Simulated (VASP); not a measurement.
# NbTe2 under strain

Aim: follow the pressure of NbTe2 through compression, expansion and shear. All runs use LDA. Left out of this account: 1 further run (fields: a reference on another mesh). The start is a computed cell from the Materials Project.

Main program and level: VASP 6.6.1; LDA; plane waves and PAW (Nb_sv, Te).

This is a report of a sequence of runs, with most program output left out.

**1. The structure**

It takes space group P-3m1 (No. 164, trigonal). Conventional cell: a = 3.720 Å, b = 3.720 Å, c = 7.148 Å, α = 90.00°, β = 90.00°, γ = 120.00°. Nearest to Nb lie 6 Te at 2.81 Å. Te has 3 Nb at 2.81 Å nearest. Farther neighbours and most contacts between anions are not listed.

**2. Bands, cell as listed**

Levels along the symmetry lines show where the bands peak and cross; KPOINTS_OPT computes them in the converged potential. LDA, the lowest rung, knows the local density alone.

The input, INCAR:

```
SYSTEM = NbTe2
PREC = Accurate
ENCUT = 400
EDIFF = 1E-06
NELM = 100
ISMEAR = -1
SIGMA = 0.05
LREAL = .FALSE.
ALGO = Normal
GGA = CA
NBANDS = 25
LASPH = .TRUE.
LORBIT = 11
LWAVE = .FALSE.
LCHARG = .FALSE.
KPAR = 4
```

The input, POSCAR:

```
NbTe2
1.0
    3.7204640793      0.0000000000      0.0000000000
   -1.8602320397      3.2220164065      0.0000000000
    0.0000000000      0.0000000000      7.1482664684
Nb Te
1 2
Direct
    0.0000000000      0.0000000000      0.0000000000
    0.6666666700      0.3333333300      0.7456322300
    0.3333333300      0.6666666700      0.2543677700
```

The input, KPOINTS:

```
Automatic mesh
0
Gamma
9 9 4
0 0 0
```

The input, KPOINTS_OPT:

```
Line mode
16
Line-mode
Reciprocal
  0.00000000   0.00000000   0.00000000 GAMMA
  0.50000000   0.00000000   0.00000000 M

  0.50000000   0.00000000   0.00000000 M
  0.33333333   0.33333333   0.00000000 K

  0.33333333   0.33333333   0.00000000 K
  0.00000000   0.00000000   0.00000000 GAMMA

  0.00000000   0.00000000   0.00000000 GAMMA
  0.00000000   0.00000000   0.50000000 A

  0.00000000   0.00000000   0.50000000 A
  0.50000000   0.00000000   0.50000000 L

  0.50000000   0.00000000   0.50000000 L
  0.33333333   0.33333333   0.50000000 H

  0.33333333   0.33333333   0.50000000 H
  0.00000000   0.00000000   0.50000000 A

  0.50000000   0.00000000   0.50000000 L
  0.50000000   0.00000000   0.00000000 M

  0.33333333   0.33333333   0.00000000 K
  0.33333333   0.33333333   0.50000000 H
```

Potentials, in the order of the species: Nb_sv and Te (LDA family, release 64).

Run with:

```console
$ mpirun -np 4 vasp_std
```

Run time: 36 s. Hardware: 4 MPI ranks of Intel Xeon Platinum 8488C (Sapphire Rapids), shared host; peak memory 0.85 GiB; 2.1 min of CPU time.

This run has no spin polarisation. Its electron count is odd, so without a moment it is a metal by construction. The k-mesh is coarse for a metal. Spin-orbit coupling is off here; with elements this heavy it splits and shifts levels by tenths of an eV or more. At this level the cell is under a tension of 5.1 GPa, so at these settings it is away from equilibrium.

This step gave:

| Quantity | Value |
| --- | --- |
| SCF cycles | 13 |
| electrons | 25 |
| bands | 25 |
| irreducible k-points | 43 |
| symmetry operations | 12 |
| free energy (TOTEN) | -20.06 eV |
| energy at zero smearing | -20.05 eV |
| Fermi energy | 6.902 eV |
| pressure | -5.149 GPa |
| metallic | yes |

Electronic bands along the path, in eV, zero at the Fermi level; # counts the bands kept:

```
          point     #3     #4     #5     #6     #7    #8    #9   #10
              Γ  -2.19  -0.65  -0.46  -0.01  -0.01  0.95  0.95  3.48
0.53 of the way  -3.14  -2.12  -1.20  -0.90  -0.57  0.95  1.31  3.18
              M  -3.14  -2.51  -2.41  -0.88  -0.75  1.32  1.77  2.81
0.53 of the way  -3.00  -2.85  -2.71  -2.27   0.44  1.39  1.57  2.50
              K  -4.11  -2.67  -2.66  -2.66   1.04  1.31  1.31  2.53
0.47 of the way  -3.46  -2.25  -2.24  -1.19  -0.04  1.09  1.40  2.32
              Γ  -2.19  -0.65  -0.46  -0.01  -0.01  0.95  0.95  3.48
0.53 of the way  -2.18  -2.00  -0.01  -0.01   0.25  0.87  0.87  3.63
              A  -2.17  -2.17  -0.02  -0.02   0.43  0.80  0.80  3.74
0.47 of the way  -2.67  -2.12  -1.77  -0.82  -0.26  1.44  1.45  2.31
              L  -3.23  -2.51  -1.46  -1.12  -0.61  1.32  1.83  3.18
0.53 of the way  -3.13  -2.90  -2.43  -1.87  -0.02  1.23  1.54  2.61
              H  -4.10  -3.14  -2.49  -2.49   0.75  0.75  1.05  3.45
0.47 of the way  -3.01  -2.32  -2.10  -1.57   0.31  0.63  1.80  2.25
              A  -2.17  -2.17  -0.02  -0.02   0.43  0.80  0.80  3.74
      jump to L  -3.23  -2.51  -1.46  -1.12  -0.61  1.32  1.83  3.18
0.47 of the way  -3.18  -2.47  -2.00  -0.86  -0.73  1.32  1.81  3.10
              M  -3.14  -2.51  -2.41  -0.88  -0.75  1.32  1.77  2.81
      jump to K  -4.11  -2.67  -2.66  -2.66   1.04  1.31  1.31  2.53
0.47 of the way  -4.13  -2.87  -2.58  -2.58   1.02  1.02  1.05  2.95
              H  -4.10  -3.14  -2.49  -2.49   0.75  0.75  1.05  3.45
```

Of the projections kept (Nb, Te), the largest for each band there; the rest of the weight can lie on other orbitals:

```csv
point,#3,#4,#5,#6,#7,#8,#9,#10
Γ,Nb 0.63,Te 0.97,Nb 0.88,Nb 0.95,Nb 0.95,Te 0.99,Te 0.99,Te 0.58
M,Te 0.52,Te 0.92,Nb 0.53,Te 0.95,Nb 0.76,Nb 1.00,Nb 0.94,Nb 0.81
K,Te 0.69,Te 0.92,Te 0.67,Te 0.67,Nb 0.95,Nb 0.79,Nb 0.79,Nb 0.80
Γ,Nb 0.63,Te 0.97,Nb 0.88,Nb 0.95,Nb 0.95,Te 0.99,Te 0.99,Te 0.58
A,Nb 0.64,Nb 0.64,Nb 0.95,Nb 0.95,Nb 0.77,Te 0.99,Te 0.99,Te 0.58
L,Te 0.57,Nb 0.51,Te 0.93,Nb 0.84,Te 0.95,Nb 1.00,Nb 0.95,Nb 0.61
```

Force by atom:

```csv
atom,x (eV/Å),y (eV/Å),z (eV/Å),size
Nb1,0.000,0.000,0.000,0.000
Te2,0.000,0.000,0.300,0.300
Te3,0.000,0.000,-0.300,0.300
```

There is no gap at this level.

**3. Bands, volume times 1.04**

The cell is expanded evenly, with fractional positions held.

INCAR is that of step 2.

The input, POSCAR:

```
NbTe2
1.0
    3.7694231685      0.0000000000      0.0000000000
   -1.8847115843      3.2644162215      0.0000000000
    0.0000000000      0.0000000000      7.2423333935
Nb Te
1 2
Direct
    0.0000000000      0.0000000000      0.0000000000
    0.6666666700      0.3333333300      0.7456322300
    0.3333333300      0.6666666700      0.2543677700
```

KPOINTS is that of step 2.

KPOINTS_OPT is that of step 2.

Run with:

```console
$ mpirun -np 4 vasp_std
```

Elapsed: 54 s, on 4 MPI ranks; peak memory 0.9 GiB.

This step gave:

```
free energy (TOTEN)     : -19.93 eV
energy at zero smearing : -19.92 eV
Fermi energy            : 6.439 eV
pressure                : -7.494 GPa
```

Electronic bands along the path, in eV, zero at the Fermi level; # counts the bands kept:

```csv
point,#3,#4,#5,#6,#7,#8,#9,#10
Γ,-2.11,-0.66,-0.40,0.00,0.00,0.85,0.85,3.30
0.47 of the way,-2.60,-2.02,-0.93,-0.82,-0.48,0.81,1.25,2.85
M,-3.02,-2.44,-2.32,-0.88,-0.72,1.24,1.68,2.72
0.47 of the way,-2.88,-2.74,-2.43,-2.18,0.30,1.28,1.53,2.53
K,-3.93,-2.59,-2.58,-2.58,1.00,1.23,1.23,2.42
0.53 of the way,-2.93,-2.01,-1.88,-0.93,-0.13,1.02,1.18,2.39
Γ,-2.11,-0.66,-0.40,0.00,0.00,0.85,0.85,3.30
0.47 of the way,-2.10,-1.74,0.00,0.00,0.18,0.79,0.79,3.40
A,-2.08,-2.08,0.00,0.00,0.39,0.72,0.72,3.53
0.47 of the way,-2.57,-2.04,-1.71,-0.80,-0.25,1.35,1.36,2.20
L,-3.11,-2.42,-1.46,-1.03,-0.63,1.24,1.72,3.03
0.47 of the way,-3.01,-2.72,-2.17,-1.75,-0.10,1.21,1.51,2.51
H,-3.96,-3.02,-2.43,-2.43,0.74,0.74,1.01,3.28
0.53 of the way,-2.87,-2.01,-1.89,-1.38,0.21,0.72,1.69,2.30
A,-2.08,-2.08,0.00,0.00,0.39,0.72,0.72,3.53
jump to L,-3.11,-2.42,-1.46,-1.03,-0.63,1.24,1.72,3.03
0.53 of the way,-3.05,-2.37,-2.04,-0.79,-0.76,1.24,1.71,2.96
M,-3.02,-2.44,-2.32,-0.88,-0.72,1.24,1.68,2.72
jump to K,-3.93,-2.59,-2.58,-2.58,1.00,1.23,1.23,2.42
0.47 of the way,-3.95,-2.77,-2.51,-2.51,0.98,0.98,1.00,2.81
H,-3.96,-3.02,-2.43,-2.43,0.74,0.74,1.01,3.28
```

Of the projections kept (Nb, Te), the largest for each band there; the rest of the weight can lie on other orbitals:

```
point       #3       #4       #5       #6       #7       #8       #9      #10
    Γ  Nb 0.63  Te 0.97  Nb 0.89  Nb 0.96  Nb 0.96  Te 0.99  Te 0.99  Te 0.57
    M  Te 0.53  Te 0.93  Nb 0.53  Te 0.96  Nb 0.78  Nb 1.00  Nb 0.94  Nb 0.81
    K  Te 0.69  Te 0.92  Te 0.67  Te 0.67  Nb 0.95  Nb 0.80  Nb 0.80  Nb 0.81
    Γ  Nb 0.63  Te 0.97  Nb 0.89  Nb 0.96  Nb 0.96  Te 0.99  Te 0.99  Te 0.57
    A  Nb 0.64  Nb 0.64  Nb 0.96  Nb 0.96  Nb 0.79  Te 0.99  Te 0.99  Te 0.57
    L  Te 0.57  Nb 0.51  Te 0.93  Nb 0.85  Te 0.95  Nb 1.00  Nb 0.95  Nb 0.62
```

Force by atom:

```
atom  x (eV/Å)  y (eV/Å)  z (eV/Å)   size
 Nb1     0.000     0.000     0.000  0.000
 Te2     0.000     0.000     0.709  0.709
 Te3     0.000     0.000    -0.709  0.709
```

 The pressure is -7.49 GPa.

For the pressure, step 2 gave -5.15 GPa; this run, with cell volume +4.0 %, gives -7.49 GPa.

**4. Bands, volume times 1.08**

INCAR is that of step 3.

The input, POSCAR:

```
NbTe2
1.0
    3.8171424516      0.0000000000      0.0000000000
   -1.9085712259      3.3057423329      0.0000000000
    0.0000000000      0.0000000000      7.3340182328
Nb Te
1 2
Direct
    0.0000000000      0.0000000000      0.0000000000
    0.6666666700      0.3333333300      0.7456322300
    0.3333333300      0.6666666700      0.2543677700
```

KPOINTS is that of step 3.

KPOINTS_OPT is that of step 3.

Run with:

```console
$ mpirun -np 4 vasp_std
```

It took 44 s on 4 MPI ranks; peak memory 0.91 GiB; 2.8 min of CPU time.

This step gave:

```yaml
free_energy_toten: -19.75 eV
energy_at_zero_smearing: -19.74 eV
fermi_energy: 6.009 eV
pressure: -9.335 GPa
```

The electronic bands at the labelled points (eV, zero at the Fermi level; # counts the bands kept):

```csv
point,#3,#4,#5,#6,#7,#8,#9,#10
Γ,-2.03,-0.68,-0.35,0.01,0.01,0.77,0.77,3.13
0.47 of the way,-2.53,-1.95,-0.95,-0.80,-0.44,0.78,1.17,2.70
M,-2.92,-2.36,-2.24,-0.87,-0.68,1.17,1.60,2.64
0.53 of the way,-2.76,-2.67,-2.56,-2.14,0.39,1.22,1.41,2.30
K,-3.76,-2.51,-2.51,-2.51,0.95,1.17,1.17,2.33
0.47 of the way,-3.25,-2.09,-2.09,-1.17,0.01,0.97,1.26,2.13
Γ,-2.03,-0.68,-0.35,0.01,0.01,0.77,0.77,3.13
0.53 of the way,-2.02,-1.86,0.01,0.01,0.21,0.70,0.70,3.25
A,-2.01,-2.01,0.01,0.01,0.35,0.64,0.64,3.34
0.47 of the way,-2.48,-1.97,-1.66,-0.77,-0.24,1.26,1.28,2.10
L,-3.00,-2.33,-1.45,-0.96,-0.64,1.17,1.62,2.90
0.53 of the way,-2.90,-2.68,-2.29,-1.81,0.02,1.11,1.38,2.44
H,-3.82,-2.91,-2.37,-2.37,0.73,0.73,0.96,3.13
0.47 of the way,-2.79,-2.14,-1.97,-1.50,0.28,0.57,1.60,2.12
A,-2.01,-2.01,0.01,0.01,0.35,0.64,0.64,3.34
jump to L,-3.00,-2.33,-1.45,-0.96,-0.64,1.17,1.62,2.90
0.47 of the way,-2.96,-2.29,-1.90,-0.78,-0.74,1.17,1.62,2.97
M,-2.92,-2.36,-2.24,-0.87,-0.68,1.17,1.60,2.64
jump to K,-3.76,-2.51,-2.51,-2.51,0.95,1.17,1.17,2.33
0.47 of the way,-3.79,-2.68,-2.45,-2.45,0.94,0.94,0.96,2.69
H,-3.82,-2.91,-2.37,-2.37,0.73,0.73,0.96,3.13
```

Of the projections kept (Nb, Te), the largest for each band there; the rest of the weight can lie on other orbitals:

```
point       #3       #4       #5       #6       #7       #8       #9      #10
    Γ  Nb 0.63  Te 0.97  Nb 0.89  Nb 0.96  Nb 0.96  Te 0.99  Te 0.99  Te 0.56
    M  Te 0.53  Te 0.93  Nb 0.53  Te 0.96  Nb 0.79  Nb 1.00  Nb 0.95  Nb 0.81
    K  Te 0.69  Te 0.93  Te 0.67  Te 0.67  Nb 0.96  Nb 0.81  Nb 0.81  Nb 0.81
    Γ  Nb 0.63  Te 0.97  Nb 0.89  Nb 0.96  Nb 0.96  Te 0.99  Te 0.99  Te 0.56
    A  Nb 0.64  Nb 0.64  Nb 0.96  Nb 0.96  Nb 0.80  Te 0.99  Te 0.99  Te 0.56
    L  Te 0.57  Nb 0.51  Te 0.94  Nb 0.86  Te 0.95  Nb 1.00  Nb 0.95  Nb 0.62
```

Force by atom:

```csv
atom,x (eV/Å),y (eV/Å),z (eV/Å),size
Nb1,0.00,0.00,0.00,0.00
Te2,0.00,0.00,1.06,1.06
Te3,0.00,0.00,-1.06,1.06
```

 The pressure is -9.34 GPa.

Between step 2 and this run (cell volume +8.0 %) the value for the pressure moves from -5.15 GPa to -9.34 GPa.

**5. Bands, sheared, principal strains -2.4, -0.0, +2.5 %**

The cell is sheared at fixed volume, which lowers its symmetry.

INCAR is that of step 4.

The input, POSCAR:

```
NbTe2
1.0
    3.7190700000     -0.0447140000     -0.0686430000
   -1.8982590000      3.2116640000      0.0227260000
   -0.1318860000     -0.0257260000      7.2278820000
Nb Te
1 2
Direct
    0.0000000000      0.0000000000      0.0000000000
    0.6666666700      0.3333333300      0.7456322300
    0.3333333300      0.6666666700      0.2543677700
```

KPOINTS is that of step 4.

The input, KPOINTS_OPT:

```
Line mode
16
Line-mode
Reciprocal
  0.00000000   0.00000000  -0.50000000 X
  0.00000000   0.00000000   0.00000000 GAMMA

  0.00000000   0.00000000   0.00000000 GAMMA
  0.00000000   0.50000000   0.00000000 Y

  0.00000000   0.50000000  -0.50000000 L
  0.00000000   0.00000000   0.00000000 GAMMA

  0.00000000   0.00000000   0.00000000 GAMMA
  0.50000000  -0.50000000   0.00000000 Z

  0.50000000  -0.50000000  -0.50000000 N
  0.00000000   0.00000000   0.00000000 GAMMA

  0.00000000   0.00000000   0.00000000 GAMMA
  0.50000000   0.00000000   0.00000000 M

  0.50000000   0.00000000  -0.50000000 R
  0.00000000   0.00000000   0.00000000 GAMMA
```

Run with:

```console
$ mpirun -np 4 vasp_std
```

Run time: 42 s. Hardware: 4 MPI ranks; peak memory 1.7 GiB; 2.7 min of CPU time.

The path and its labels are those of the sheared lattice, so a letter need not mean the same point as in the unstrained cell.

Numbers from this step:

- irreducible k-points: 163
- symmetry operations: 2
- free energy (TOTEN): -20.04 eV
- energy at zero smearing: -20.03 eV
- Fermi energy: 6.900 eV
- pressure: -5.224 GPa

Electronic bands along the path, in eV, zero at the Fermi level; # counts the bands kept:

```csv
point,#4,#5,#6,#7,#8,#9,#10,#11
X,-1.95,-0.10,0.14,0.37,0.75,1.03,3.64,3.83
0.47 of the way,-1.96,-0.10,0.13,0.19,0.82,1.07,3.55,3.71
Γ,-0.75,-0.52,-0.10,0.15,0.91,1.13,3.44,3.55
0.53 of the way,-2.07,-1.22,-0.89,-0.60,0.93,1.33,3.18,3.41
Y,-2.46,-2.38,-0.88,-0.80,1.36,1.84,2.89,3.62
jump to L,-2.49,-1.51,-1.14,-0.63,1.36,1.91,3.10,3.62
0.47 of the way,-2.06,-1.81,-0.91,-0.39,0.92,1.36,3.12,3.37
Γ,-0.75,-0.52,-0.10,0.15,0.91,1.13,3.44,3.55
0.47 of the way,-1.85,-1.03,-0.68,-0.61,0.84,1.50,2.97,3.41
Z,-2.57,-2.16,-0.85,-0.61,1.36,1.80,2.83,3.70
jump to N,-2.26,-1.66,-1.21,-0.36,1.36,1.84,3.23,3.70
0.47 of the way,-1.88,-1.84,-0.73,-0.46,0.93,1.50,3.11,3.42
Γ,-0.75,-0.52,-0.10,0.15,0.91,1.13,3.44,3.55
0.47 of the way,-2.16,-0.89,-0.82,-0.51,0.84,1.25,2.95,3.47
M,-2.51,-2.41,-0.93,-0.71,1.40,1.76,2.84,3.69
jump to R,-2.61,-1.29,-1.07,-0.67,1.40,1.93,3.16,3.46
0.47 of the way,-2.25,-1.20,-0.78,-0.49,1.36,1.44,2.35,3.20
Γ,-0.75,-0.52,-0.10,0.15,0.91,1.13,3.44,3.55
```

Of the projections kept (Nb, Te), the largest for each band there; the rest of the weight can lie on other orbitals:

| point | #4 | #5 | #6 | #7 | #8 | #9 | #10 | #11 |
| --- | --- | --- | --- | --- | --- | --- | --- | --- |
| X | Nb 0.65 | Nb 0.95 | Nb 0.95 | Nb 0.78 | Te 0.98 | Te 0.99 | Te 0.60 | Te 0.58 |
| Γ | Te 0.97 | Nb 0.88 | Nb 0.95 | Nb 0.96 | Te 0.98 | Te 0.99 | Te 0.59 | Te 0.58 |
| Y | Te 0.92 | Nb 0.52 | Te 0.96 | Nb 0.76 | Nb 0.99 | Nb 0.93 | Nb 0.82 | Nb 0.58 |
| L | Nb 0.50 | Te 0.93 | Nb 0.85 | Te 0.95 | Nb 0.99 | Nb 0.94 | Nb 0.62 | Te 0.84 |
| Γ | Te 0.97 | Nb 0.88 | Nb 0.95 | Nb 0.96 | Te 0.98 | Te 0.99 | Te 0.59 | Te 0.58 |
| Z | Te 0.92 | Nb 0.54 | Nb 0.77 | Te 0.96 | Nb 1.00 | Nb 0.94 | Nb 0.81 | Nb 0.57 |

Force by atom:

| atom | x (eV/Å) | y (eV/Å) | z (eV/Å) | size |
| --- | --- | --- | --- | --- |
| Nb1 | 0.000 | 0.000 | 0.000 | 0.000 |
| Te2 | -0.227 | -0.081 | 0.404 | 0.471 |
| Te3 | 0.227 | 0.081 | -0.404 | 0.471 |

 The pressure is -5.22 GPa, and the symmetry operations fall from 12 to 2.

**6. Bands, volume times 0.96**

The cell is compressed evenly, with fractional positions held.

INCAR is that of step 5.

The input, POSCAR:

```
NbTe2
1.0
    3.6701813738      0.0000000000      0.0000000000
   -1.8350906869      3.1784703062      0.0000000000
    0.0000000000      0.0000000000      7.0516564300
Nb Te
1 2
Direct
    0.0000000000      0.0000000000      0.0000000000
    0.6666666700      0.3333333300      0.7456322300
    0.3333333300      0.6666666700      0.2543677700
```

KPOINTS is that of step 5.

The input, KPOINTS_OPT:

```
Line mode
16
Line-mode
Reciprocal
  0.00000000   0.00000000   0.00000000 GAMMA
  0.50000000   0.00000000   0.00000000 M

  0.50000000   0.00000000   0.00000000 M
  0.33333333   0.33333333   0.00000000 K

  0.33333333   0.33333333   0.00000000 K
  0.00000000   0.00000000   0.00000000 GAMMA

  0.00000000   0.00000000   0.00000000 GAMMA
  0.00000000   0.00000000   0.50000000 A

  0.00000000   0.00000000   0.50000000 A
  0.50000000   0.00000000   0.50000000 L

  0.50000000   0.00000000   0.50000000 L
  0.33333333   0.33333333   0.50000000 H

  0.33333333   0.33333333   0.50000000 H
  0.00000000   0.00000000   0.50000000 A

  0.50000000   0.00000000   0.50000000 L
  0.50000000   0.00000000   0.00000000 M

  0.33333333   0.33333333   0.00000000 K
  0.33333333   0.33333333   0.50000000 H
```

Run with:

```console
$ mpirun -np 4 vasp_std
```

Elapsed: 31 s, on 4 MPI ranks; peak memory 0.82 GiB; 2 min of CPU time.

Numbers from this step:

```yaml
irreducible_k_points: 43
symmetry_operations: 12
free_energy_toten: -20.13 eV
energy_at_zero_smearing: -20.13 eV
fermi_energy: 7.402 eV
pressure: -2.187 GPa
```

The electronic bands at the labelled points (eV, zero at the Fermi level; # counts the bands kept):

```csv
point,#3,#4,#5,#6,#7,#8,#9,#10
Γ,-2.28,-0.62,-0.54,-0.03,-0.03,1.05,1.05,3.68
0.53 of the way,-3.23,-2.20,-1.21,-0.92,-0.62,0.98,1.40,3.36
M,-3.27,-2.59,-2.50,-0.88,-0.79,1.41,1.85,2.90
0.47 of the way,-3.12,-2.93,-2.59,-2.32,0.33,1.46,1.70,2.76
K,-4.30,-2.76,-2.73,-2.73,1.09,1.38,1.38,2.64
0.47 of the way,-3.56,-2.33,-2.32,-1.19,-0.07,1.16,1.47,2.43
Γ,-2.28,-0.62,-0.54,-0.03,-0.03,1.05,1.05,3.68
0.47 of the way,-2.27,-1.88,-0.03,-0.03,0.22,0.98,0.98,3.81
A,-2.25,-2.25,-0.04,-0.04,0.48,0.90,0.90,3.97
0.47 of the way,-2.78,-2.19,-1.83,-0.85,-0.27,1.53,1.55,2.41
L,-3.35,-2.61,-1.46,-1.22,-0.59,1.41,1.94,3.33
0.47 of the way,-3.25,-2.95,-2.31,-1.79,-0.15,1.35,1.69,2.68
H,-4.25,-3.26,-2.56,-2.56,0.76,0.76,1.10,3.62
0.53 of the way,-3.14,-2.20,-2.00,-1.44,0.23,0.82,1.91,2.44
A,-2.25,-2.25,-0.04,-0.04,0.48,0.90,0.90,3.97
jump to L,-3.35,-2.61,-1.46,-1.22,-0.59,1.41,1.94,3.33
0.53 of the way,-3.29,-2.56,-2.17,-0.88,-0.75,1.41,1.90,3.11
M,-3.27,-2.59,-2.50,-0.88,-0.79,1.41,1.85,2.90
jump to K,-4.30,-2.76,-2.73,-2.73,1.09,1.38,1.38,2.64
0.53 of the way,-4.33,-3.02,-2.64,-2.64,0.99,0.99,1.10,3.19
H,-4.25,-3.26,-2.56,-2.56,0.76,0.76,1.10,3.62
```

Of the projections kept (Nb, Te), the largest for each band there; the rest of the weight can lie on other orbitals:

```csv
point,#3,#4,#5,#6,#7,#8,#9,#10
Γ,Nb 0.63,Te 0.97,Nb 0.88,Nb 0.95,Nb 0.95,Te 0.98,Te 0.98,Te 0.59
M,Te 0.51,Te 0.92,Nb 0.53,Te 0.95,Nb 0.74,Nb 1.00,Nb 0.93,Nb 0.81
K,Te 0.68,Te 0.92,Te 0.67,Te 0.67,Nb 0.95,Nb 0.78,Nb 0.78,Nb 0.80
Γ,Nb 0.63,Te 0.97,Nb 0.88,Nb 0.95,Nb 0.95,Te 0.98,Te 0.98,Te 0.59
A,Nb 0.64,Nb 0.64,Nb 0.95,Nb 0.95,Nb 0.76,Te 0.99,Te 0.99,Te 0.59
L,Te 0.57,Nb 0.51,Te 0.93,Nb 0.83,Te 0.95,Nb 1.00,Nb 0.95,Nb 0.61
```

Force by atom:

```csv
atom,x (eV/Å),y (eV/Å),z (eV/Å),size
Nb1,0.000,0.000,0.000,0.000
Te2,0.000,0.000,-0.177,0.177
Te3,0.000,0.000,0.177,0.177
```

 The pressure is -2.19 GPa.

Between step 2 and this run (cell volume -4.0 %) the value for the pressure moves from -5.15 GPa to -2.19 GPa.

[end of part 1 of 2]

[Lines on the potential files, build, host, timing and source positions are cut from VASP's logs without a mark.]

[Logs are printed without paths, hosts, clocks, repeated set-up lines and the standing remarks that a program may print on its own settings, such as how far it seeks lower states.]

[Hosts, paths, dates, database ids (printed as entryN), source tags and the programs' standing remarks are cut or masked in the printed files.]

[A measured line is paired with the nearest computed mode of its activity, which favours agreement.]

[In band tables of VASP the shares of atoms and orbitals are scaled to a sum of 1 inside the atoms' spheres.]
